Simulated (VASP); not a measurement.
Here is the system:

```yaml
crystal:
  lattice:
    - [0.00000, 2.82000, 2.82000]
    - [2.82000, 0.00000, 2.82000]
    - [2.82000, 2.82000, 0.00000]
  atoms:
    - { symbol: Na, position: [0.00000, 0.00000, 0.00000] }
    - { symbol: Cl, position: [0.50000, 0.50000, 0.50000] }
```

Method: Bethe-Salpeter equation (Tamm-Dancoff) on G0W0 levels and PBE orbitals, VASP's PBE PAW potentials (set 64) (plane waves; VASP). Run with PREC = Normal, 500 eV cut-off, 6×6×6 Γ-centred mesh, Gaussian smearing of 0.010 eV, potentials Na_sv_GW Cl_GW.

The mesh is coarse, so the spectrum and binding energies are not converged.

The BSE takes 3 valence and 4 conduction bands in the Tamm-Dancoff approximation; the smallest direct G0W0 gap on the mesh is 7.95 eV.

Problem. Where does the first bright exciton lie on this mesh?

Solution. At 6.95 eV. Its distance from the direct gap isn't a converged binding energy on a mesh this coarse.

```
ħω (eV) | ε₂
     0.00 |  0.00
     0.30 |  0.00
     0.50 |  0.00
     0.80 |  0.00
     1.00 |  0.00
     1.30 |  0.00
     1.50 |  0.01
     1.80 |  0.01
     2.10 |  0.01
     2.30 |  0.01
     2.60 |  0.01
     2.80 |  0.01
     3.10 |  0.01
     3.30 |  0.01
     3.60 |  0.02
     3.80 |  0.02
     4.10 |  0.02
     4.40 |  0.03
     4.60 |  0.03
     4.90 |  0.04
     5.10 |  0.05
     5.40 |  0.06
     5.60 |  0.07
     5.90 | # 0.10
     6.20 | # 0.17
     6.40 | ## 0.28
     6.70 | ###### 0.96
     6.90 | ############################## 5.00
     7.20 | ######## 1.38
     7.40 | ########### 1.88
     7.70 | ########################### 4.51
     7.90 | ###### 1.08
     8.20 | ##### 0.80
     8.50 | ######### 1.43
     8.70 | ################### 3.19
     9.00 | ################### 3.16
     9.20 | ######## 1.33
     9.50 | ######## 1.27
     9.70 | ############ 2.02
    10.00 | ################## 2.96
```

The rows are widely spaced and can miss the tops of peaks, so peak heights can't be compared from them: the next bright exciton, at 7.61 eV, has a larger oscillator strength than the first.

The compound is NaCl in the rock salt structure. The cell was not relaxed at this level.
